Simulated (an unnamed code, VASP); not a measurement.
## Cross-check of Te2Mo between VASP and the unnamed code

Aim: how closely do two programs agree when they are given the same cell, functional and k mesh? The cell is taken from a series of runs on this material, whose earlier steps may have relaxed, scaled, displaced or heated it; both programs get it as it stands.

Method: plane waves, with VASP 6.6.1 beside it; PBEsol, in the unnamed code.

**1. The starting structure**

The cell holds 3 atoms: 1 Mo and 2 Te. Its edges and angles: a = 3.491 Å, b = 3.543 Å, c = 31.000 Å, α = 90.0°, β = 90.0°, γ = 119.5°. Vacuum lies along c.

**2. The unnamed code: zone-centre phonons, PBEsol, pair 1**

The unnamed code runs on its PAW soft_1 files.

Second derivatives magnify differences that forces hide, and they need a tight electronic threshold.

input.yaml reads:

```yaml
crystal:
  lattice:
    - [3.4909760873, 0.0, 0.0]
    - [-1.7454880436, 3.0837394552, 0.0]
    - [0.0, 0.0, 31.0]
  atoms:
    - { symbol: Mo, position: [0.3343631011, 0.6687262023, 0.3225806452] }
    - { symbol: Te, position: [0.6661517827, 0.3323035655, 0.3803205025] }
    - { symbol: Te, position: [0.6661517827, 0.3323035655, 0.2648407879] }
  periodic: [true, true, false]
kpoints:
  mp_grid: { grid: [9, 9, 1] }
hamiltonian:
  xc: pbesol
  pseudopotentials: { kind: paw, paw: { folder: soft_1 }, xc_functional: pbe }
scf:
  occupations: { method: fixed }
output:
  eigenvalues: true
phonons:
  method: dfpt
```

Started as:

```
$ dft run input.yaml --threads 4 --pin off --max-ram 16384MiB --backend cpu --events-out ev --progress --plain --runs-dir out
```

Numbers of over 12 decimals in the logs are rounded to 6 here.

Output:

```text
Warning: crystal.symmetry: narrowed to the stabiliser of the run's FFT grids — unitary ops 4 → 2. A phonons.method: dfpt run fills in the rows of the dynamical matrix that it does not solve by its symmetry operations, which is exact only for operations that map its FFT grids onto themselves: filled in by any other, the frequencies could depend on the order in which like atoms are typed, or, by more than the grids' own error, on where the crystal sits among the grids' points. Excluded: 2 operations. The run can therefore solve more perturbations, solve them on more k-points, or both, and cost more. [rest of the remark cut]
Engine: dft, aarch64-unknown-linux-gnu
Pseudopotentials: kind: paw
Pseudopotential: Mo, paw, valence charge 14, recommended cutoff 420 eV (normal), soft_1/Mo.paw
Pseudopotential: Te, paw, valence charge 16, recommended cutoff 420 eV (normal), soft_1/Te.paw
Functional definition: PBEsol
  exchange = pbesol_x
  correlation = pbesol_c
Crystal: 3 atoms, lattice volume = 333.723 Å³
Basis set: ecut = 420 eV, 6465 PW (Γ), exchange–correlation on 48×48×432 points (8 copies of the dense FFT grid, shifted against one another)
Bands: 28, of which v1, the nominal top of the filled ones, is band 23 counted from 1 (22 counted from 0)
Symmetry: 4 space group operations
k-points: 25 of 81 (irreducible under 2 space group operations, time reversal used)
Non-local potential: Mo, projectors of the file, l = 0: 3, l = 1: 2, l = 2: 2, l = 3: 1
Non-local potential: Te, projectors of the file, l = 0: 2, l = 1: 2, l = 2: 2, l = 3: 1
PAW form: soft (Blöchl's): semilocal exchange-correlation on the pseudo side does not see the compensation charge
PAW frozen core: Mo, regenerated for the run's functional, and the local potential with it (the file was generated under x = pbe(κ = 0.804, μ = 0.219515), c = pbe(β = 0.066725))
PAW frozen core: Te, regenerated for the run's functional, and the local potential with it (the file was generated under x = pbe(κ = 0.804, μ = 0.219515), c = pbe(β = 0.066725))
PAW one-centre angular grid: Mo, 590 points (default); XC on 64 Gauss nodes
PAW one-centre angular grid: Te, 590 points (default); XC on 64 Gauss nodes
Initial density: superposition of atomic densities (neutral atoms: chi_scale 0, normalization atom)
Initial wavefunctions: pseudopotential atomic-orbital guess
Functional: x = pbesol(κ = 0.804, μ = 0.123457), c = pbesol(β = 0.046)
SCF iter   1: F=—  HF=-18702.217719 eV  |F-HF|=—  |Δ(HF+E_count)|=         —  Δρ=2.42e-2  dr2=2.65e0  ethr=3.10e-3  ⟨swp⟩=7.6  Hψ=3616  notcnv=0  defer=70
preconditioner: auto → Resta (q_TF=auto, 1.961 Å⁻¹)  ε∞=2.2  [insulator: Δε(μ)=1.140 eV  Ē_g=7.754 eV  n_scr=18 (ndim 8)  ℏωp=8.6 eV  f_vac=0.744  ε∞_Penn≈2.2  vacuum switching on, ρ_ref=4.4e-3 e/Å³]
SCF iter   2: F=—  HF=-18701.782806 eV  |F-HF|=—  |Δ(HF+E_count)|=   4.35e-1  Δρ=1.44e-2  dr2=2.52e0  ethr=3.10e-3  ⟨swp⟩=4.0  Hψ=1705  notcnv=0  defer=74
SCF iter   3: F=—  HF=-18701.556925 eV  |F-HF|=—  |Δ(HF+E_count)|=   2.26e-1  Δρ=9.91e-3  dr2=5.97e-1  ethr=3.10e-3  ⟨swp⟩=4.0  Hψ=1198  notcnv=0  defer=69
SCF iter   4: F=—  HF=-18701.486011 eV  |F-HF|=—  |Δ(HF+E_count)|=   7.09e-2  Δρ=4.44e-3  dr2=9.20e-2  ethr=1.30e-3  ⟨swp⟩=2.6  Hψ=1116  notcnv=0  defer=72
SCF iter   5: F=—  HF=-18701.473797 eV  |F-HF|=—  |Δ(HF+E_count)|=   1.22e-2  Δρ=5.97e-4  dr2=8.39e-4  ethr=2.00e-4  ⟨swp⟩=3.2  Hψ=1145  notcnv=0  defer=75
SCF iter   6: F=—  HF=-18701.473813 eV  |F-HF|=—  |Δ(HF+E_count)|=   1.54e-5  Δρ=2.14e-4  dr2=2.06e-4  ethr=1.82e-6  ⟨swp⟩=4.2  Hψ=1651  notcnv=0  defer=75
SCF iter   7: F=—  HF=-18701.473808 eV  |F-HF|=—  |Δ(HF+E_count)|=   4.64e-6  Δρ=2.11e-5  dr2=2.37e-6  ethr=4.48e-7  ⟨swp⟩=3.0  Hψ=1036  notcnv=0  defer=74
SCF iter   8: F=—  HF=-18701.473899 eV  |F-HF|=—  |Δ(HF+E_count)|=   9.07e-5  Δρ=1.40e-5  dr2=1.05e-6  ethr=5.15e-9  ⟨swp⟩=4.1  Hψ=1584  notcnv=0  defer=74
SCF iter   9: F=—  HF=-18701.473899 eV  |F-HF|=—  |Δ(HF+E_count)|=   1.02e-7  Δρ=3.25e-6  dr2=4.77e-8  ethr=2.28e-9  ⟨swp⟩=2.5  Hψ=958  notcnv=0  defer=74
SCF iter  10: F=—  HF=-18701.473899 eV  |F-HF|=—  |Δ(HF+E_count)|=  9.46e-11  Δρ=7.03e-7  dr2=1.24e-9  ethr=1.04e-10  ⟨swp⟩=3.1  Hψ=1433  notcnv=0  defer=74
SCF iter  11: F=—  HF=-18701.473899 eV  |F-HF|=—  |Δ(HF+E_count)|=  3.82e-10  Δρ=2.72e-7  dr2=2.05e-10  ethr=2.70e-12  ⟨swp⟩=3.9  Hψ=1616  notcnv=0  defer=74
SCF iter  12: F=-18701.473899 eV  HF=-18701.473899 eV  |F-HF|=1.02e-10  |Δ(HF+E_count)|=  6.55e-11  Δρ=7.99e-8  dr2=1.37e-11  ethr=1.00e-12  ⟨swp⟩=28.2  Hψ=7496  notcnv=0
SCF 1 converged in 12 iterations: F = -18701.473899 eV  dr2 = 1.37e-11
  greatest PAW one-centre occupation: 0.998 electrons in one spin orbital (limit 2), on the Mo atom at site 0 (counted from 0), in its partial waves of l = 0
DFPT response loops at Γ: preconditioner auto → none (the input reference at scf.mixing.eps_inf says where Resta's filter doesn't serve); β = 0.50; Broyden in place of MSR1
SCF converged after 12 iterations
Free energy (F): -18701.473899 eV
Harris-Foulkes:  -18701.473899 eV  (|F-HF|=1.02e-10)
Internal energy: -18701.473899 eV  (E = F + TS)
E sigma→0 (E₀):  -18701.473899 eV
Fermi energy:    -4.966693 eV
--- Per-component energies (eV) ---
  E_band       = -1362.807893
  E_kinetic    = 768.673445
  E_local      = -109462.877243  (includes V_loc(G=0)·N_el)
  E_nonlocal   = 289.274159
  E_hartree    = 54210.743789
  E_xc         = -418.219021
  E_vxc        = -422.998493  (∫ρ·V_xc dr)
  E_paw        = -12343.444304  (= ΣΔE_a)
  E_vpaw       = -956.367163  (= ΣTr[D̂ρ^β])
  E_aug_tail   = 0.000222  (compensation charges beyond the density's cutoff)
  E_ewald      = 48253.416132
  E_core_change = 0.958922  (= ΣΔE_core)
  E_smearing   = -0.000000  (= −TS)
  E_closure    = -0.000000  (closes the sum)
  Σ components = -18701.473899   (vs F -18701.473899, Δ=0.00e0)
--- Band table (eV; the first three rows and the last of 25) ---
  k-point 0: bands = [... 19 lower, -6.5644, -5.9039, -5.7815, -5.4232, -1.8583 (-1.8583°), -1.7257 (-1.7257°), -1.5913 (-1.5913°), -1.3910, ... 1 higher]
  k-point 1: bands = [... 19 lower, -6.4236, -5.9901, -5.7587, -5.4543, -2.4595, -2.4389, -1.7418 (-1.7418°), -1.5852, ... 1 higher]
  k-point 2: bands = [... 19 lower, -6.4425, -6.0401, -5.9948, -5.6934, -3.3575, -2.7434, -2.4463, -1.3301, ... 1 higher]
  k-point 24: bands = [... 19 lower, -7.7949, -7.1631, -6.0961, -5.4257, -3.5807, -3.1244, -2.8506, -1.2921, ... 1 higher]
  ° read free of the cell's end (the report's vacuum.weakly_bound_levels)
--- Phonons (Γ-DFPT): 9 representative perturbations + reference, on 25 of 81 k-points (Σ response iterations 37) ---
  ASR residual: 1.421e-4 → 0.000e0 eV/Å²; symmetrization residual: 5.467e-5 eV/Å²
  The last average, over the group as it would stand without the narrowing to the FFT grids, took up to 1.283e-5 eV/Å² of the zone centre's force constants
  ASR residual per site (eV/Å²): 1.42e-4 6.64e-5 7.22e-5
  Γ frequencies (cm⁻¹): 0.00 0.00 0.00 117.44 117.94 173.07 235.74 237.86 293.79
  non-analytic LO–TO correction: not included (Born effective charges unavailable; polar crystals: no LO–TO splitting at Γ)
```

It took 72 s on 4 threads of Arm Neoverse V1, shared host; peak memory 1.2 GiB.

(Continued in part 2 of 3.)

[Lines on the potential files, build, host, timing and source positions are cut from VASP's logs without a mark.]

[Logs are printed without paths, hosts, clocks, repeated set-up lines and the standing remarks that a program may print on its own settings, such as how far it seeks lower states.]

[Hosts, paths, dates, database ids (printed as entryN), source tags and the programs' standing remarks are cut or masked in the printed files.]

[VASP runs that did not converge can be left out without a line of their own.]
